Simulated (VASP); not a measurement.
Method: LDA (Ceperley-Alder, Perdew-Zunger), VASP's LDA PAW potentials (set 64) (plane waves; VASP).

A VASP calculation is set up with these files.

**POSCAR**
```
PtTe2
1
    1.9896445440    -3.4461649519     0.0000000000
    1.9896445440     3.4461649519     0.0000000000
    0.0000000000     0.0000000000     4.9212817025
Te Pt
2 1
Direct
  0.3333330000   0.6666670000   0.2708671138
  0.6666670000   0.3333330000   0.7291328862
  0.0000000000   0.0000000000   0.0000000000
```

**KPOINTS**
```
Automatic mesh
0
Gamma
9 9 6
0 0 0
```

**INCAR**
```
! general
SYSTEM =PtTe2
PREC   =Accurate
ENCUT  =500
LREAL  =.FALSE.
LASPH  =.TRUE.

! electronic loop
EDIFF  =1E-6   ! SCF stop (eV)
NELM   =100   ! most electronic steps
ALGO   =Normal   ! blocked Davidson
LMAXMIX=6   ! l cut-off of mixed one-centre charges

! smearing
ISMEAR =1   ! Methfessel-Paxton
SIGMA  =0.1   ! width (eV)

! ions
IBRION =2
NSW    =40   ! most ionic steps
ISIF   =3
EDIFFG =-0.02   ! ionic stop
PSTRESS=100   ! kbar

! output
LWAVE  =.FALSE.
LCHARG =.FALSE.
```

POTCAR, in this order: Te Pt (LDA.64 set). Program: vasp_std.

Output of the run:

### OSZICAR
```
...
DAV:   6    -0.157840808828E+02    0.22063E-03   -0.56094E-03  1930   0.458E-01    0.400E-01
DAV:   7    -0.157838546732E+02    0.22621E-03   -0.10773E-03  1958   0.323E-01    0.257E-01
DAV:   8    -0.157838721215E+02   -0.17448E-04   -0.10377E-04  2253   0.725E-02    0.310E-02
DAV:   9    -0.157838654656E+02    0.66559E-05   -0.20875E-05  2168   0.445E-02    0.141E-02
DAV:  10    -0.157838656331E+02   -0.16748E-06   -0.18015E-06  1014   0.107E-02
   2 F= -.11983561E+02 E0= -.11983035E+02  d E =0.139726E+00
       N       E                     dE             d eps       ncg     rms          rms(c)
DAV:   1    -0.169853662163E+02   -0.12015E+01   -0.13717E+01  2014   0.335E+01    0.569E+00
DAV:   2    -0.163517520214E+02    0.63361E+00   -0.33908E+00  1923   0.201E+01    0.383E+00
DAV:   3    -0.162641376361E+02    0.87614E-01   -0.27189E-01  1916   0.533E+00    0.189E+00
DAV:   4    -0.162433514276E+02    0.20786E-01   -0.47203E-02  2035   0.122E+00    0.890E-01
DAV:   5    -0.162380328496E+02    0.53186E-02   -0.17527E-02  2182   0.918E-01    0.735E-01
DAV:   6    -0.162381605137E+02   -0.12766E-03   -0.25993E-03  2000   0.486E-01    0.338E-01
DAV:   7    -0.162380239161E+02    0.13660E-03   -0.40635E-04  1951   0.209E-01    0.170E-01
DAV:   8    -0.162380006859E+02    0.23230E-04   -0.87730E-05  1993   0.518E-02    0.647E-02
DAV:   9    -0.162380003677E+02    0.31812E-06   -0.13657E-06  1765   0.863E-03
   3 F= -.12158426E+02 E0= -.12158363E+02  d E =-.351392E-01
       N       E                     dE             d eps       ncg     rms          rms(c)
DAV:   1    -0.162353260189E+02    0.26747E-02   -0.12905E-03  1972   0.330E-01    0.566E-02
DAV:   2    -0.162352690587E+02    0.56960E-04   -0.36137E-04  1930   0.197E-01    0.322E-02
DAV:   3    -0.162352579230E+02    0.11136E-04   -0.31564E-05  1937   0.595E-02    0.143E-02
DAV:   4    -0.162352559456E+02    0.19774E-05   -0.64954E-06  1979   0.140E-02    0.482E-03
DAV:   5    -0.162352555080E+02    0.43764E-06   -0.12927E-06   958   0.974E-03
   4 F= -.12158450E+02 E0= -.12158382E+02  d E =-.351626E-01
       N       E                     dE             d eps       ncg     rms          rms(c)
DAV:   1    -0.162280748306E+02    0.71811E-02   -0.45869E-01  1895   0.482E+00    0.682E-01
DAV:   2    -0.162237429301E+02    0.43319E-02   -0.40459E-02  1909   0.197E+00    0.342E-01
DAV:   3    -0.162227271935E+02    0.10157E-02   -0.29273E-03  2217   0.569E-01    0.108E-01
DAV:   4    -0.162224789443E+02    0.24825E-03   -0.12538E-03  1958   0.207E-01    0.876E-02
DAV:   5    -0.162224656779E+02    0.13266E-04   -0.87729E-05  2315   0.834E-02    0.104E-01
DAV:   6    -0.162224668811E+02   -0.12032E-05   -0.43178E-06  1979   0.177E-02    0.705E-02
DAV:   7    -0.162224639787E+02    0.29024E-05   -0.82473E-06  1986   0.221E-02    0.958E-03
DAV:   8    -0.162224639544E+02    0.24293E-07   -0.71405E-07   965   0.585E-03
   5 F= -.12167129E+02 E0= -.12166667E+02  d E =-.867947E-02
       N       E                     dE             d eps       ncg     rms          rms(c)
DAV:   1    -0.162058439275E+02    0.16620E-01   -0.16014E+00  1930   0.903E+00    0.128E+00
DAV:   2    -0.161902639547E+02    0.15580E-01   -0.14717E-01  1937   0.371E+00    0.634E-01
DAV:   3    -0.161866609375E+02    0.36030E-02   -0.10592E-02  2182   0.108E+00    0.207E-01
DAV:   4    -0.161857938308E+02    0.86711E-03   -0.42554E-03  2014   0.383E-01    0.158E-01
DAV:   5    -0.161857448487E+02    0.48982E-04   -0.31867E-04  2280   0.157E-01    0.188E-01
DAV:   6    -0.161857484987E+02   -0.36500E-05   -0.15109E-05  2098   0.327E-02    0.129E-01
DAV:   7    -0.161857399591E+02    0.85396E-05   -0.24836E-05  1958   0.382E-02    0.204E-02
DAV:   8    -0.161857398331E+02    0.12598E-06   -0.23796E-06  1480   0.104E-02
   6 F= -.12170669E+02 E0= -.12170390E+02  d E =-.122189E-01
       N       E                     dE             d eps       ncg     rms          rms(c)
DAV:   1    -0.162020001323E+02   -0.16260E-01   -0.17290E-01  1923   0.299E+00    0.417E-01
DAV:   2    -0.162004007324E+02    0.15994E-02   -0.15223E-02  1937   0.121E+00    0.220E-01
DAV:   3    -0.162000203167E+02    0.38042E-03   -0.11103E-03  2210   0.345E-01    0.716E-02
DAV:   4    -0.161999201781E+02    0.10014E-03   -0.42984E-04  1979   0.121E-01    0.520E-02
DAV:   5    -0.161999150495E+02    0.51286E-05   -0.36051E-05  2308   0.517E-02    0.626E-02
DAV:   6    -0.161999154900E+02   -0.44052E-06   -0.18322E-06  1257   0.124E-02
   7 F= -.12171490E+02 E0= -.12171069E+02  d E =-.130401E-01
       N       E                     dE             d eps       ncg     rms          rms(c)
DAV:   1    -0.161983547643E+02    0.15603E-02   -0.24988E-03  1923   0.362E-01    0.542E-02
DAV:   2    -0.161983308864E+02    0.23878E-04   -0.21331E-04  1930   0.143E-01    0.236E-02
DAV:   3    -0.161983254430E+02    0.54434E-05   -0.15407E-05  2182   0.406E-02    0.901E-03
DAV:   4    -0.161983239467E+02    0.14963E-05   -0.71245E-06  1958   0.155E-02    0.660E-03
DAV:   5    -0.161983238870E+02    0.59633E-07   -0.37757E-07   944   0.571E-03
   8 F= -.12171508E+02 E0= -.12171106E+02  d E =-.130580E-01
       N       E                     dE             d eps       ncg     rms          rms(c)
DAV:   1    -0.162005129633E+02   -0.21890E-02   -0.30667E-02  1944   0.127E+00    0.141E-01
DAV:   2    -0.162001707243E+02    0.34224E-03   -0.80457E-04  2133   0.205E-01    0.685E-02
DAV:   3    -0.162000946221E+02    0.76102E-04   -0.14822E-04  2294   0.961E-02    0.334E-02
DAV:   4    -0.162000796385E+02    0.14984E-04   -0.36237E-05  2182   0.487E-02    0.173E-02
DAV:   5    -0.162000785732E+02    0.10654E-05   -0.57402E-06  1937   0.210E-02    0.626E-03
DAV:   6    -0.162000785382E+02    0.34998E-07   -0.36396E-07   944   0.473E-03
   9 F= -.12171809E+02 E0= -.12171387E+02  d E =-.301229E-03
       N       E                     dE             d eps       ncg     rms          rms(c)
DAV:   1    -0.162012167069E+02   -0.11381E-02   -0.12359E-02  1944   0.803E-01    0.907E-02
DAV:   2    -0.162010783127E+02    0.13839E-03   -0.32557E-04  2140   0.131E-01    0.428E-02
DAV:   3    -0.162010475903E+02    0.30722E-04   -0.60215E-05  2280   0.613E-02    0.210E-02
DAV:   4    -0.162010415829E+02    0.60074E-05   -0.14667E-05  2196   0.310E-02    0.109E-02
DAV:   5    -0.162010411395E+02    0.44334E-06   -0.22227E-06  1207   0.133E-02
  10 F= -.12171865E+02 E0= -.12171430E+02  d E =-.357270E-03
       N       E                     dE             d eps       ncg     rms          rms(c)
DAV:   1    -0.161898287871E+02    0.11213E-01   -0.38506E-02  1923   0.171E+00    0.290E-01
DAV:   2    -0.161882222671E+02    0.16065E-02   -0.11414E-02  1881   0.108E+00    0.211E-01
DAV:   3    -0.161878742689E+02    0.34800E-03   -0.10809E-03  1937   0.344E-01    0.683E-02
DAV:   4    -0.161878172396E+02    0.57029E-04   -0.20498E-04  2035   0.835E-02    0.274E-02
DAV:   5    -0.161878047697E+02    0.12470E-04   -0.41876E-05  2196   0.527E-02    0.381E-02
DAV:   6    -0.161878054087E+02   -0.63907E-06   -0.33988E-06  1828   0.169E-02
  11 F= -.12171673E+02 E0= -.12171227E+02  d E =0.191812E-03
       N       E                     dE             d eps       ncg     rms          rms(c)
DAV:   1    -0.161991047924E+02   -0.11300E-01   -0.22431E-02  1923   0.131E+00    0.222E-01
DAV:   2    -0.161981782451E+02    0.92655E-03   -0.65117E-03  1881   0.819E-01    0.159E-01
DAV:   3    -0.161979762326E+02    0.20201E-03   -0.62311E-04  1937   0.260E-01    0.543E-02
DAV:   4    -0.161979427350E+02    0.33498E-04   -0.11927E-04  2014   0.635E-02    0.210E-02
DAV:   5    -0.161979356055E+02    0.71295E-05   -0.24289E-05  2210   0.402E-02    0.291E-02
DAV:   6    -0.161979359670E+02   -0.36151E-06   -0.19351E-06  1392   0.132E-02
  12 F= -.12171891E+02 E0= -.12171453E+02  d E =-.260047E-04
```

File OUTCAR:
```
------------------------ aborting loop because EDIFF is reached ----------------------------------------
  FORCE on cell =-STRESS in cart. coord.  units (eV):
  Direction    XX          YY          ZZ          XY          YZ          ZX
  --------------------------------------------------------------------------------------
  Total        4.0334722      4.0334702      4.0315086      0.0000000      0.0000000     -0.0000000
  in kB      100.1844808    100.1844326    100.1357092      0.0000000      0.0000000     -0.0000000
  external PRESSURE =       0.1682076 kB  Pullay stress =     100.0000000 kB
  volume of cell :       64.50
      direct lattice vectors                 reciprocal lattice vectors
     1.973505450 -3.418210885  0.000000000     0.253356280 -0.146275352 -0.000000000
     1.973505450  3.418210885  0.000000000     0.253356280  0.146275352  0.000000000
     0.000000000 -0.000000000  4.781036043    -0.000000000  0.000000000  0.209159687
  FREE ENERGIE OF THE ION-ELECTRON SYSTEM (eV)
  ---------------------------------------------------
  free  energy   TOTEN  =       -16.1979359670 eV

  energy  without entropy=      -16.1966215008  energy(sigma->0) =      -16.19749781
  enthalpy is  TOTEN    =       -12.1718910686 eV   P V=        4.0260448984

 reached required accuracy - stopping structural energy minimisation
```
(Selected blocks of OUTCAR.)

### CONTCAR
```
PtTe2
   1.00000000000000
     1.9735054498780478   -3.4182108849238473    0.0000000000000000
     1.9735054498780478    3.4182108849238473    0.0000000000000000
     0.0000000000000000   -0.0000000000000000    4.7810360426315341
  Te              Pt
     2     1
Direct
     0.3333330000000032    0.6666669999999968    0.2771129916459795
     0.6666669999999968    0.3333330000000032    0.7228870083540205
     0.0000000000000000    0.0000000000000000    0.0000000000000000
```

Energy and stress use the plane-wave basis of the starting cell.

The compound is PtTe2 in the 1T layered structure. This run relaxes it under an external pressure of 10 GPa. Symmetry was kept, so distortions that lower it aren't found.
